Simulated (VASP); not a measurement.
# ZrSi2 under strain, part 2 of 5

Aim: follow the pressure of ZrSi2 through compression, expansion and shear. All runs use r2SCAN. Left out of this account: 1 further run (self-consistent run: a reference on another mesh). The start is a cell from a database of measured crystal structures.

VASP 6.6.1; r2SCAN; plane waves and PAW (Zr_sv, Si).

So far, pressure (GPa): step 2 (bands, cell as listed) 0.00684.

The database entry behind the starting cell differs from later determinations by our own check (a about 0.3 % long), so it need not match the best structure at ambient conditions.

### Step 3. Bands, volume times 1.04

The cell is expanded evenly, with fractional positions held.

Contents of INCAR:

```
SYSTEM = ZrSi2
PREC = Accurate
ENCUT = 400
EDIFF = 1E-06
NELM = 100
ISMEAR = -1
SIGMA = 0.05
LREAL = .FALSE.
ALGO = Normal
METAGGA = R2SCAN
LASPH = .TRUE.
NBANDS = 36
LORBIT = 11
LWAVE = .FALSE.
LCHARG = .FALSE.
KPAR = 4
```

Contents of POSCAR:

```
ZrSi2
1.0
    0.0000000000      0.0000000000     -3.7203213308
   -3.7547687506      0.0000000000      0.0000000000
   -1.8773843753      7.4644519076      0.0000000000
Zr Si
2 4
Direct
    0.7500000000      0.8946000000      0.2108000000
    0.2500000000      0.1054000000      0.7892000000
    0.7500000000      0.5522000000      0.8956000000
    0.2500000000      0.4478000000      0.1044000000
    0.7500000000      0.2496000000      0.5008000000
    0.2500000000      0.7504000000      0.4992000000
```

Contents of KPOINTS:

```
Automatic mesh
0
Gamma
8 8 8
0 0 0
```

Contents of KPOINTS_OPT:

```
Line mode
16
Line-mode
Reciprocal
  0.00000000   0.00000000   0.00000000 GAMMA
  0.00000000  -0.53162864  -0.26581432 X

  0.00000000  -0.53162864  -0.26581432 X
  0.00000000  -0.50000000   0.00000000 S

  0.00000000  -0.50000000   0.00000000 S
 -0.50000000  -0.50000000   0.00000000 R

 -0.50000000  -0.50000000   0.00000000 R
 -0.50000000  -0.53162864  -0.26581432 A

 -0.50000000  -0.53162864  -0.26581432 A
 -0.50000000   0.00000000   0.00000000 Z

 -0.50000000   0.00000000   0.00000000 Z
  0.00000000   0.00000000   0.00000000 GAMMA

  0.00000000   0.00000000   0.00000000 GAMMA
  0.00000000   0.00000000   0.50000000 Y

  0.00000000   0.00000000   0.50000000 Y
  0.00000000  -0.46837136   0.26581432 X1

  0.00000000  -0.46837136   0.26581432 X1
 -0.50000000  -0.46837136   0.26581432 A1

 -0.50000000  -0.46837136   0.26581432 A1
 -0.50000000   0.00000000   0.50000000 T

 -0.50000000   0.00000000   0.50000000 T
  0.00000000   0.00000000   0.50000000 Y

 -0.50000000   0.00000000   0.00000000 Z
 -0.50000000   0.00000000   0.50000000 T
```

Potentials, in the order of the species: Zr_sv and Si (PBE family, release 64).

On the command line:

```bash
> mpirun -np 4 vasp_std
```

Log:

```text
[banner, memory and clock lines left out]
running    4 mpi-ranks, on    1 nodes
 distrk:  each k-point on    1 cores,    4 groups
 distr:  one band on    1 cores,    1 groups

 POSCAR found type information on POSCAR ZrSi
 POSCAR found :  2 types and       6 ions
 [... a notice as in an earlier step ...]

 LDA part: xc-table for (None), standard interpolation
 POSCAR, INCAR and KPOINTS ok, starting setup
 FFT: planning ... GRIDC
 FFT: planning ... GRID_SOFT
 FFT: planning ... GRID
 WAVECAR not read
 entering main loop
       N       E                     dE             d eps       ncg     rms          rms(c)
DAV:   1     0.163572916866E+03    0.16357E+03   -0.16736E+04  7576   0.874E+02
DAV:   2    -0.787204257842E+02   -0.24229E+03   -0.23373E+03  8864   0.254E+02
DAV:   3    -0.984244451684E+02   -0.19704E+02   -0.19284E+02 13508   0.493E+01
DAV:   4    -0.993556658790E+02   -0.93122E+00   -0.92373E+00 10144   0.111E+01
DAV:   5    -0.993778473519E+02   -0.22181E-01   -0.22176E-01 10932   0.152E+00    0.249E+01
DAV:   6    -0.844497751750E+02    0.14928E+02   -0.87052E+00 11624   0.136E+01    0.839E+00
DAV:   7    -0.844453084443E+02    0.44667E-02   -0.73737E-01  8972   0.427E+00    0.314E+00
DAV:   8    -0.844737839846E+02   -0.28476E-01   -0.96432E-02 10752   0.129E+00    0.128E+00
DAV:   9    -0.844793313280E+02   -0.55473E-02   -0.10387E-02  8936   0.542E-01    0.292E-01
DAV:  10    -0.844798525727E+02   -0.52124E-03   -0.82124E-04  9760   0.158E-01    0.136E-01
DAV:  11    -0.844800261136E+02   -0.17354E-03   -0.17918E-04  9364   0.802E-02    0.272E-02
DAV:  12    -0.844800442266E+02   -0.18113E-04   -0.22017E-05  9676   0.252E-02    0.151E-02
DAV:  13    -0.844800467521E+02   -0.25255E-05   -0.37400E-06  8424   0.109E-02    0.338E-03
DAV:  14    -0.844800462499E+02    0.50221E-06   -0.14555E-07  4788   0.204E-03
   1 F= -.84480046E+02 E0= -.84473732E+02  d E =-.126291E-01
 Start KPOINTS_OPT (optional k-point list driver)
k-point batch [1-105\192]
       N       E                     dE             ncg
DAV:   1    -0.996166821102E+02   -0.90149E+05     7608
DAV:   2    -0.265721429714E+05   -0.26473E+05     8920
DAV:   3    -0.284501521729E+05   -0.18780E+04    12512
DAV:   4    -0.285423848428E+05   -0.92233E+02    10180
DAV:   5    -0.285449526111E+05   -0.25678E+01    10512
DAV:   6    -0.285449704752E+05   -0.17864E-01    10168
DAV:   7    -0.285449707135E+05   -0.23823E-03    10468
DAV:   8    -0.285449707161E+05   -0.26700E-05     7344
DAV:   9    -0.285449707165E+05   -0.36420E-06     6060
k-point batch [106-192\192]
       N       E                     dE             ncg
DAV:   1     0.199894844221E+04   -0.72029E+05     6272
DAV:   2    -0.201205231019E+05   -0.22119E+05     7368
DAV:   3    -0.216686886236E+05   -0.15482E+04    10080
DAV:   4    -0.217623024163E+05   -0.93614E+02     8604
DAV:   5    -0.217648588597E+05   -0.25564E+01     8668
DAV:   6    -0.217648785567E+05   -0.19697E-01     8556
DAV:   7    -0.217648788018E+05   -0.24507E-03     8660
DAV:   8    -0.217648788043E+05   -0.25433E-05     6076
DAV:   9    -0.217648788047E+05   -0.39982E-06     4996
```

The job ended after 10 min (4 MPI ranks of AMD EPYC 7R43, shared host; peak memory 1.6 GiB; 40 min of CPU time).

Parts of OUTCAR (step 3):

```text
  LATTYP: Found a base centered orthorhombic cell.
 ALAT       =     3.7547687506
 B/A-ratio  =     3.9759848893
 C/A-ratio  =     0.9908256881

 Found    105 irreducible k-points:

   ENCUT  =  400.0 eV  29.40 Ry    5.42 a.u.   6.07  6.12 12.55*2*pi/ulx,y,z

   NELECT =      40.0000    total number of electrons

 E-fermi :   9.6660

 k-point     1 :       0.0000    0.0000    0.0000
  band No.  band energies     occupation
    ...
     16       6.9956      2.00000
     17       7.0315      2.00000
     18       7.1155      2.00000
     19       7.3031      2.00000
     20       9.5154      1.90625
     21      10.7749      0.00000
     22      11.0748      0.00000
     23      11.2721      0.00000
     24      11.2824      0.00000
     25      11.7835      0.00000
    ...

 k-point     2 :       0.1250    0.0000    0.0000
  band No.  band energies     occupation
    ...
     15       6.8260      2.00000
     16       7.0052      2.00000
     17       7.3263      2.00000
     18       7.3300      2.00000
     19       7.9508      2.00000
     20       9.9414      0.00809
     21      10.2035      0.00004
     22      10.4110      0.00000
     23      10.6854      0.00000
     24      11.8376      0.00000
    ...

  Total       -3.8138379     -2.1990604     -3.5742857      0.0000000     -0.0000000      0.0000000
  in kB      -58.6018379    -33.7898420    -54.9209802      0.0000000     -0.0000000      0.0000000
  external PRESSURE =     -49.1042201 kB  Pullay stress =       0.0000000 kB

  energy-cutoff  :      400.00
  volume of cell :      104.27
      direct lattice vectors                 reciprocal lattice vectors
     0.000000000  0.000000000 -3.720321331     0.000000000  0.000000000 -0.268793986
    -3.754768751  0.000000000  0.000000000    -0.266327986 -0.066984155  0.000000000
    -1.877384375  7.464451908  0.000000000     0.000000000  0.133968309  0.000000000

 POSITION                                       TOTAL-FORCE (eV/Angst)
 -----------------------------------------------------------------------------------
     -3.75477      1.57351     -2.79024        -0.000000      0.109878      0.000000
     -1.87738      5.89095     -0.93008         0.000000     -0.109878      0.000000
     -3.75477      6.68516     -2.79024         0.000000      0.113967      0.000000
     -1.87738      0.77929     -0.93008         0.000000     -0.113967      0.000000
     -1.87738      3.73820     -2.79024         0.000000     -0.068621      0.000000
     -3.75477      3.72625     -0.93008         0.000000      0.068621      0.000000
 -----------------------------------------------------------------------------------
    total drift:                                0.000000     -0.000000      0.000000

  FREE ENERGIE OF THE ION-ELECTRON SYSTEM (eV)
  ---------------------------------------------------
  free  energy   TOTEN  =       -84.4800462499 eV

  energy  without entropy=      -84.4674171332  energy(sigma->0) =      -84.47373169

 total charge
# of ion       s       p       d       tot
------------------------------------------
    1        2.141   5.985   1.698   9.823
    2        2.141   5.985   1.698   9.823
    3        0.765   0.927   0.000   1.692
    4        0.765   0.927   0.000   1.692
    5        0.753   0.857   0.000   1.610
    6        0.753   0.857   0.000   1.610
--------------------------------------------------
tot          7.318  15.537   3.395  26.251

[... 4 parts as in an earlier step ...]

[... 7 further parts left out ...]
```

Numbers from this step:

```yaml
free_energy_toten: -84.4800 eV
energy_at_zero_smearing: -84.4737 eV
fermi_energy: 9.666 eV
pressure: -4.910 GPa
```

The electronic bands at the labelled points (eV, zero at the Fermi level; # counts the bands kept):

| point | #8 | #9 | #10 | #11 | #12 | #13 | #14 | #15 |
| --- | --- | --- | --- | --- | --- | --- | --- | --- |
| Γ | -2.63 | -2.55 | -2.36 | -0.15 | 1.11 | 1.41 | 1.61 | 1.62 |
| 0.47 of the way | -2.41 | -2.35 | -1.64 | -0.34 | 0.47 | 0.91 | 1.29 | 1.53 |
| X | -1.65 | -1.54 | -0.89 | -0.67 | -0.19 | 0.85 | 0.98 | 1.60 |
| 0.47 of the way | -1.79 | -1.52 | -0.85 | -0.68 | -0.25 | 0.83 | 0.92 | 1.79 |
| S | -1.97 | -1.52 | -0.82 | -0.51 | -0.47 | 0.83 | 0.86 | 2.09 |
| 0.53 of the way | -3.28 | -3.05 | -2.17 | -2.07 | 1.08 | 1.51 | 2.21 | 2.89 |
| R | -3.51 | -3.51 | -2.30 | -2.30 | 2.24 | 2.24 | 3.17 | 3.17 |
| 0.47 of the way | -3.51 | -3.51 | -2.30 | -2.30 | 2.21 | 2.21 | 3.10 | 3.10 |
| A | -3.50 | -3.50 | -2.31 | -2.31 | 2.17 | 2.17 | 3.01 | 3.01 |
| 0.47 of the way | -3.28 | -3.28 | -1.98 | -1.98 | 0.71 | 0.71 | 3.20 | 3.20 |
| Z | -1.94 | -1.94 | -0.13 | -0.13 | 0.02 | 0.02 | 1.53 | 1.53 |
| 0.47 of the way | -2.20 | -2.15 | -0.67 | -0.60 | -0.13 | 0.57 | 1.70 | 1.79 |
| Γ | -2.63 | -2.55 | -2.36 | -0.15 | 1.11 | 1.41 | 1.61 | 1.62 |
| 0.53 of the way | -2.56 | -2.36 | -1.66 | -0.10 | 1.06 | 1.46 | 1.49 | 1.68 |
| Y | -2.70 | -2.19 | -1.50 | 0.30 | 1.03 | 1.17 | 1.50 | 1.73 |
| 0.47 of the way | -2.41 | -1.70 | -0.43 | 0.02 | 0.16 | 0.22 | 0.86 | 1.82 |
| X1 | -1.65 | -1.54 | -0.89 | -0.67 | -0.19 | 0.85 | 0.98 | 1.60 |
| 0.47 of the way | -2.95 | -2.85 | -2.06 | -1.94 | 0.94 | 1.51 | 2.02 | 2.26 |
| A1 | -3.50 | -3.50 | -2.31 | -2.31 | 2.17 | 2.17 | 3.01 | 3.01 |
| 0.53 of the way | -2.93 | -2.93 | -2.62 | -2.62 | 1.80 | 1.80 | 2.25 | 2.25 |
| T | -2.35 | -2.35 | -0.97 | -0.97 | 0.02 | 0.02 | 2.35 | 2.35 |
| 0.53 of the way | -2.30 | -1.79 | -1.05 | -0.95 | 0.87 | 0.94 | 1.08 | 1.85 |
| Y | -2.70 | -2.19 | -1.50 | 0.30 | 1.03 | 1.17 | 1.50 | 1.73 |
| jump to Z | -1.94 | -1.94 | -0.13 | -0.13 | 0.02 | 0.02 | 1.53 | 1.53 |
| 0.53 of the way | -2.45 | -2.45 | -0.64 | -0.64 | 0.01 | 0.01 | 2.30 | 2.30 |
| T | -2.35 | -2.35 | -0.97 | -0.97 | 0.02 | 0.02 | 2.35 | 2.35 |

Of the projections kept (Zr, Si), the largest for each band there; the rest of the weight can lie on other orbitals:

| point | #8 | #9 | #10 | #11 | #12 | #13 | #14 | #15 |
| --- | --- | --- | --- | --- | --- | --- | --- | --- |
| Γ | Si 0.67 | Si 0.93 | Zr 0.87 | Si 0.74 | Zr 1.00 | Zr 0.93 | Zr 0.72 | Zr 1.00 |
| X | Zr 0.70 | Zr 0.63 | Zr 0.88 | Zr 0.69 | Zr 0.65 | Si 0.66 | Si 0.89 | Zr 0.63 |
| S | Zr 0.55 | Zr 0.67 | Zr 0.90 | Si 0.56 | Zr 0.80 | Si 0.69 | Si 0.82 | Zr 0.58 |
| R | Si 0.62 | Si 0.62 | Zr 0.51 | Zr 0.51 | Zr 0.73 | Zr 0.73 | Zr 0.90 | Zr 0.90 |
| A | Si 0.62 | Si 0.62 | Zr 0.52 | Zr 0.52 | Zr 0.63 | Zr 0.63 | Zr 0.95 | Zr 0.95 |
| Z | Zr 0.77 | Zr 0.77 | Zr 0.56 | Zr 0.56 | Si 0.62 | Si 0.62 | Zr 0.76 | Zr 0.76 |

Force by atom:

| atom | x (eV/Å) | y (eV/Å) | z (eV/Å) | size |
| --- | --- | --- | --- | --- |
| Zr1 | 0.000 | 0.110 | 0.000 | 0.110 |
| Zr2 | 0.000 | -0.110 | 0.000 | 0.110 |
| Si3 | 0.000 | 0.114 | 0.000 | 0.114 |
| Si4 | 0.000 | -0.114 | 0.000 | 0.114 |
| Si5 | 0.000 | -0.069 | 0.000 | 0.069 |
| Si6 | 0.000 | 0.069 | 0.000 | 0.069 |

 The pressure is -4.91 GPa.

Between step 2 and this run (cell volume +4.0 %) the value for the pressure moves from 0.00684 GPa to -4.91 GPa.

[end of part 2 of 5]

[Lines on the potential files, build, host, timing and source positions are cut from VASP's logs without a mark.]

[Logs are printed without paths, hosts, clocks, repeated set-up lines and the standing remarks that a program may print on its own settings, such as how far it seeks lower states.]

[Hosts, paths, dates, database ids (printed as entryN), source tags and the programs' standing remarks are cut or masked in the printed files.]

[A measured line is paired with the nearest computed mode of its activity, which favours agreement.]

[In band tables of VASP the shares of atoms and orbitals are scaled to a sum of 1 inside the atoms' spheres.]
